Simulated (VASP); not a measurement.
# B9CN9O2 in VASP: further runs

Runs on B9CN9O2. Level: PBEsol. Tasks: single point.

Everything below comes from runs of VASP 6.6.1. Logs are shortened: lines on timing, memory, paths and dates and some standing lists are left out, and cuts for length are marked.

**1. The slab as given**

The cell holds a slab with vacuum, 21 atoms: a = 7.530 Å, b = 7.530 Å, c = 11.000 Å, α = 90.00°, β = 90.00°, γ = 120.00°.

The cell was built by a generator and needn't be a form met in nature.

**2. Single point, PBEsol**

Contents of INCAR:

```
SYSTEM = B9CN9O2
  ALGO = Fast
  EDIFF = 1E-6
  ENCUT = 520
  GGA = PS
  ISIF = 2
  ISMEAR = 0
  LASPH = .TRUE.
  LCHARG = .FALSE.
  LREAL = Auto
  LWAVE = .FALSE.
  NBANDS = 60
  NELM = 100
  PREC = Accurate
  SIGMA = 0.05
```

Contents of KPOINTS:

```
k-points
0
G
  2 2 1
  0 0 0
```

Contents of POSCAR:

```
B9CN9O2
1.0
    7.5300000000      0.0000000000      0.0000000000
   -3.7650000000      6.5211710000      0.0000000000
    0.0000000000      0.0000000000     11.0000000000
B N C O
9 9 1 2
Direct
    0.0017200207     -0.0076529200      0.0760302727
    0.0016314104      0.3254992087      0.0757360909
    0.0016194924      0.6587454922      0.0759701818
    0.3349534148     -0.0077372607      0.0759638182
    0.3349212393      0.3254950683      0.0757688182
    0.3348427034      0.6587212634      0.0760656364
    0.6683589350     -0.0076855829      0.0760680909
    0.6682588143      0.3255008955      0.0758470000
    0.6681917503      0.6586852269      0.0760788182
    0.2238400892      0.1033016923      0.0756254545
    0.2238232375      0.4366180553      0.0756560000
    0.2238263666      0.7699462259      0.0761012727
    0.5571638699      0.1032849775      0.0758960000
    0.5571626056      0.4366110013      0.0756269091
    0.5571747491      0.7699508263      0.0765248182
    0.8905086081      0.1032966318      0.0756862727
    0.8905023464      0.4366174419      0.0757457273
    0.8904983865      0.7699468393      0.0765257273
    0.7673640051      0.7475795375      0.3902497273
    0.9069098837      0.9145998472      0.3908382727
    0.6279152033      0.5804997293      0.3901770909
```

Potentials or basis: VASP PAW PBE potentials, release 64 (B, N, C, O).

Run with:

```
cat potpaw_PBE.64/B/POTCAR potpaw_PBE.64/N/POTCAR potpaw_PBE.64/C/POTCAR potpaw_PBE.64/O/POTCAR > POTCAR
mpirun -np 1 vasp_std > vasp.out
```

OUTCAR:

```text
SYSTEM = B9CN9O2
   EDIFF = 1E-6
   ENCUT = 520
   GGA = PS
   ISIF = 2
   ISMEAR = 0
   LASPH = .TRUE.
   LREAL = Auto
   NELM = 100
   PREC = Accurate

 ion  position               nearest neighbor table
   1  0.002  0.992  0.076-  10 1.45  16 1.45  18 1.45
   2  0.002  0.325  0.076-  11 1.45  16 1.45  17 1.45
   3  0.002  0.659  0.076-  17 1.45  12 1.45  18 1.45
   4  0.335  0.992  0.076-  10 1.45  13 1.45  12 1.45
   5  0.335  0.325  0.076-  10 1.45  11 1.45  14 1.45
   6  0.335  0.659  0.076-  11 1.45  12 1.45  15 1.45
[... 10 lines left out ...]
  17  0.891  0.437  0.076-   3 1.45   8 1.45   2 1.45
  18  0.890  0.770  0.077-   9 1.45   3 1.45   1 1.45
  19  0.767  0.748  0.390-  21 1.17  20 1.17
  20  0.907  0.915  0.391-  19 1.17
  21  0.628  0.580  0.390-  19 1.17

  LATTYP: Found a hexagonal cell.
 ALAT       =     7.5300000000
 C/A-ratio  =     1.4608233732

  Lattice vectors:

 A1 = (   7.5300000000,   0.0000000000,   0.0000000000)
 A2 = (  -3.7650000000,   6.5211710000,   0.0000000000)
 A3 = (   0.0000000000,   0.0000000000,  11.0000000000)

Analysis of symmetry for initial positions (statically):
=====================================================================
 Subroutine PRICEL returns:
 Original cell was already a primitive cell.

 Routine SETGRP: Setting up the symmetry group for a
 hexagonal supercell.

 Subroutine GETGRP returns: Found  1 space group operations
 (whereof  1 operations were pure point group operations)
 out of a pool of 24 trial point group operations.

The static configuration has the point symmetry C_1 .

Analysis of symmetry for dynamics (positions and initial velocities):
=====================================================================
 Subroutine PRICEL returns:
 Original cell was already a primitive cell.

 Routine SETGRP: Setting up the symmetry group for a
 hexagonal supercell.

 Subroutine GETGRP returns: Found  1 space group operations
 (whereof  1 operations were pure point group operations)
 out of a pool of 24 trial point group operations.

The dynamic configuration has the point symmetry C_1 .

 Subroutine INISYM returns: Found  1 space group operations
 (whereof  1 operations are pure point group operations),
[... 114 lines left out ...]
   LREAL  =      T    real-space projection
   EDIFFG = 0.1E-04   stopping-criterion for IOM
   NSW    =      0    number of steps for IOM
   IBRION =     -1    ionic relax: 0-MD 1-quasi-New 2-CG
   NFREE  =      0    steps in history (QN), initial steepest desc. (CG)
   ISIF   =      2    stress and relaxation
   ISYM   =      2    0-nonsym 1-usesym 2-fastsym
   POTIM  = 0.5000    time-step for ionic-motion
   TEBEG  =    0.0;   TEEND  =   0.0 temperature during run
   PSTRESS=    0.0 pullay stress
   NELECT =      88.0000    total number of electrons
   NUPDOWN=      -1.0000    fix difference up-down
   EMIN   =  10.00;   EMAX   =-10.00  energy-range for DOS
   EFERMI =   0.00;   METHOD = LEGACY
   ISMEAR =     0;   SIGMA  =   0.05  broadening in eV -4-tet -1-fermi 0-gaus
   EFERMI_NEDOS =   21; number of points for ismear=-14 and -15
   IALGO  =     68    algorithm
   IMIX   =      4    mixing-type and parameters
     AMIX     =   0.40;   BMIX     =  1.00
     AMIX_MAG =   1.60;   BMIX_MAG =  1.00
  volume/ion in A,a.u.               =      25.72       173.58
  Fermi-wavevector in a.u.,A,eV,Ry     =   0.894124  1.689650 10.877294  0.799459
  Thomas-Fermi vector in A             =   2.016289
   LORBIT       =      0    0 simple, 1 ext, 2 COOP (PROOUT), +10 PAW based schemes
   GGA     = PS    functional components
   LHFCALC =     F    Hartree Fock is set to
   AEXX    =    0.0000 exact exchange contribution
   IVDW    =     0    specifies the selected vdW correction
   LEPSILON=     F    determine dielectric tensor
   LRPA    =     F    only Hartree local field effects (RPA)
 non-spin polarized calculation
 RMM-DIIS sequential band-by-band and
 Gauss-broadening in eV      SIGMA  =   0.05
  energy-cutoff  :      520.00
  volume of cell :      540.15
 maximum number of plane-waves:     14526
   NGX = 29   NGY = 29   NGZ = 41

 number of electron      87.9999999 magnetization

 Free energy of the ion-electron system (eV)
  ---------------------------------------------------
  ext. energy  EPLUGINS =         0.00000000
  ---------------------------------------------------
  free energy    TOTEN  =      -188.21651952 eV

  energy without entropy =     -188.21651952  energy(sigma->0) =     -188.21651952

 E-fermi :  -2.8098     XC(G=0):  -4.5958

 val. band max:       -3.0597757587   @ k =   0.0000   0.0000   0.0000
 cond. band min:       1.3181107476   @ k =   0.0000   0.0000   0.0000
 fundamental gap:      4.3778865063
 Fermi energy:        -2.8097970963

 k-point     1 :       0.0000    0.0000    0.0000
  band No.  band energies     occupation
      1     -26.2699      2.00000
      2     -25.2683      2.00000
      3     -20.6524      2.00000
      4     -18.7223      2.00000
      5     -18.7169      2.00000
      6     -18.7070      2.00000
[... 225 lines left out ...]
     55       3.8087      0.00000
     56       4.1043      0.00000
 [bands above 56 left out]

------------------------ aborting loop because EDIFF is reached ----------------------------------------

  FORCE on cell =-STRESS in cart. coord.  units (eV):
  Direction    XX          YY          ZZ          XY          YZ          ZX
  --------------------------------------------------------------------------------------
  -------------------------------------------------------------------------------------
  Total       -2.1451152     -0.9220136     -0.2121814      0.5401472      0.0460024      0.0112698
  in kB       -6.3627952     -2.7348573     -0.6293679      1.6021731      0.1364513      0.0334284
  external PRESSURE =      -3.2423401 kB  Pullay stress =       0.0000000 kB

 VOLUME and BASIS-vectors are now :
 -----------------------------------------------------------------------------
  energy-cutoff  :      520.00
  volume of cell :      540.15
      direct lattice vectors                 reciprocal lattice vectors
     7.530000000  0.000000000  0.000000000     0.132802125  0.076673346  0.000000000
    -3.765000000  6.521171000  0.000000000     0.000000000  0.153346692  0.000000000
     0.000000000  0.000000000 11.000000000     0.000000000  0.000000000  0.090909091

 POSITION                                       TOTAL-FORCE (eV/Angst)
 -----------------------------------------------------------------------------------
     -3.72324      6.47127      0.83633         0.009089      0.014354      0.012578
     -1.21322      2.12264      0.83310         0.010046     -0.001191      0.001918
     -2.46798      4.29579      0.83567         0.017623      0.009574      0.005746
     -1.21367      6.47071      0.83560        -0.004733     -0.004280      0.001154
      1.29647      2.12261      0.83346         0.007786      0.000719      0.006409
      0.04128      4.29563      0.83672        -0.002810      0.004663      0.010941
[... 13 lines left out ...]
      3.38556      5.96426      4.29922         0.243664      0.643811      0.004660
      2.54262      3.78554      4.29195        -0.250164     -0.641109     -0.005993
 -----------------------------------------------------------------------------------
    total drift:                                0.006371     -0.009479     -0.006543

  FREE ENERGIE OF THE ION-ELECTRON SYSTEM (eV)
  ---------------------------------------------------
  free  energy   TOTEN  =      -188.2165195186 eV

  energy  without entropy=     -188.2165195186  energy(sigma->0) =     -188.21651952
```

stdout:

```text
POSCAR found type information on POSCAR B N C O
 POSCAR found :  4 types and      21 ions
 scaLAPACK will be used
 -----------------------------------------------------------------------------
|                                                                             |
|                                                                             |
|     You enforced a specific xc type in the INCAR file but a different       |
|     I HOPE YOU KNOW WHAT YOU ARE DOING!                                     |
|                                                                             |
 -----------------------------------------------------------------------------

 LDA part: xc-table for (Slater+PW92), standard interpolation
 POSCAR, INCAR and KPOINTS ok, starting setup
 FFT: planning ... GRIDC
 FFT: planning ... GRID_SOFT
 FFT: planning ... GRID
 WAVECAR not read
 entering main loop
```

It took 2.8 min on 1 thread of Intel Xeon Platinum 8488C (Sapphire Rapids), shared host; peak memory 0.62 GiB.

Results:

```yaml
Free_energy: -188.2165 eV
Largest_force: 0.688 eV/Å
Band_gap_on_the_k_mesh: 4.38 eV, direct
```

Forces in eV/Å, atoms in the order of the input:
```
B    0.009  0.014  0.013
B    0.010 -0.001  0.002
B    0.018  0.010  0.006
B   -0.005 -0.004  0.001
B    0.008  0.001  0.006
B   -0.003  0.005  0.011
B   -0.004 -0.006 -0.012
B   -0.018  0.000 -0.007
B   -0.017 -0.015 -0.025
N   -0.003 -0.003 -0.002
N   -0.004  0.000  0.001
N   -0.002 -0.001 -0.008
N    0.004  0.003  0.004
N    0.006 -0.003 -0.016
N    0.010  0.008  0.003
N   -0.004 -0.001 -0.001
N   -0.003  0.000  0.010
N   -0.010 -0.009  0.012
C    0.014  0.001  0.004
O    0.244  0.644  0.005
O   -0.250 -0.641 -0.006
```

Caveat: the k mesh is coarse (spacing up to 0.48 Å⁻¹), so the values aren't converged; the standard files for N, O and F lose accuracy on very short bonds; the PAW data sets were made with another functional, which shifts forces and pressure a little. As with any semilocal functional, this PBEsol gap is likely too small.

**3. Single point, PBEsol**

Contents of INCAR:

```
PREC = Accurate
ENCUT = 520
EDIFF = 1E-7
ISMEAR = 0
SIGMA = 0.05
LREAL = Auto
LASPH = T
NELM = 100
ALGO = Fast
ISIF = 2
LWAVE = F
LCHARG = F
GGA = PS
NBANDS = 60
```

Contents of KPOINTS:

```
regular mesh
0
Gamma
  2 2 1
```

Contents of POSCAR:

```
B9CN9O2
1.0
    7.5300000000      0.0000000000      0.0000000000
   -3.7650000000      6.5211710000      0.0000000000
    0.0000000000      0.0000000000     11.0000000000
B N C O
9 9 1 2
Direct
    0.0017441460     -0.0076357452      0.0760650909
    0.0016327289      0.3255010488      0.0757621818
    0.0016248001      0.6587335311      0.0759746364
    0.3349627099     -0.0077263731      0.0759512727
    0.3349343456      0.3254944549      0.0757318182
    0.3348741288      0.6587413518      0.0760293636
    0.6683256475     -0.0077136453      0.0760460000
    0.6682443895      0.3254996687      0.0758579091
    0.6681550172      0.6586770996      0.0761106364
    0.2238439419      0.1033056793      0.0755555455
    0.2238254500      0.4366203555      0.0756956364
    0.2238231533      0.7699448458      0.0761016364
    0.5571631197      0.1032866643      0.0758758182
    0.5571585092      0.4366113080      0.0755970000
    0.5571729460      0.7699506730      0.0763833636
    0.8905054494      0.1032911114      0.0757764545
    0.8905043836      0.4366151417      0.0757360000
    0.8905034029      0.7699483728      0.0766669091
    0.8229195164      0.7475795375      0.3902497273
    0.9624653950      0.9145998472      0.3908382727
    0.6834707146      0.5804997293      0.3901770909
```

Potentials or basis: VASP PAW PBE potentials, release 64 (B, N, C, O).

Run with:

```
cat potpaw_PBE.64/B/POTCAR potpaw_PBE.64/N/POTCAR potpaw_PBE.64/C/POTCAR potpaw_PBE.64/O/POTCAR > POTCAR
mpirun -np 1 vasp_std > vasp.out
```

It took 2.9 min on 1 thread of Intel Xeon Platinum 8488C (Sapphire Rapids), shared host; peak memory 0.61 GiB.

The run converged. Its results:

* Free energy: -188.2187 eV
* Largest force: 0.690 eV/Å
* Band gap on the k mesh: 4.38 eV, direct

Forces on the atoms (eV/Å):
```
B    0.011  0.016  0.010
B    0.011  0.000  0.002
B    0.020  0.009  0.002
B   -0.004 -0.003  0.001
B    0.008  0.000  0.005
B   -0.001  0.006  0.009
B   -0.006 -0.008 -0.009
B   -0.018 -0.001 -0.005
B   -0.020 -0.015 -0.017
N   -0.003 -0.004 -0.003
N   -0.005 -0.001  0.000
N   -0.003 -0.001 -0.007
N    0.005  0.003  0.003
N    0.004 -0.002 -0.016
N    0.008  0.006  0.000
N   -0.003 -0.002  0.002
N   -0.003  0.001  0.010
N   -0.009 -0.008  0.014
C    0.016  0.002 -0.001
O    0.244  0.642  0.008
O   -0.252 -0.643 -0.006
```

Levels at points of the mesh, in eV from the valence-band top:
```csv
k point,band 41,band 42,band 43,band 44,band 45,band 46,band 47,band 48
"(0.00, 0.00, 0.00)",-1.33,-1.33,-0.01,0.00,4.38,4.61,4.61,5.47
"(0.50, 0.00, 0.00)",-1.08,-1.08,-1.07,-0.91,4.70,5.02,5.35,5.39
"(0.00, 0.50, 0.00)",-1.08,-1.08,-1.07,-0.92,4.71,4.99,5.33,5.38
"(0.50, 0.50, 0.00)",-1.09,-1.07,-1.07,-0.91,4.71,5.06,5.32,5.35
```

Caveat: the k mesh is coarse (spacing up to 0.48 Å⁻¹), so the values aren't converged; the standard files for N, O and F lose accuracy on very short bonds; the PAW data sets were made with another functional, which shifts forces and pressure a little. Expect the measured gap to be larger: semilocal functionals such as PBEsol lack the derivative discontinuity.
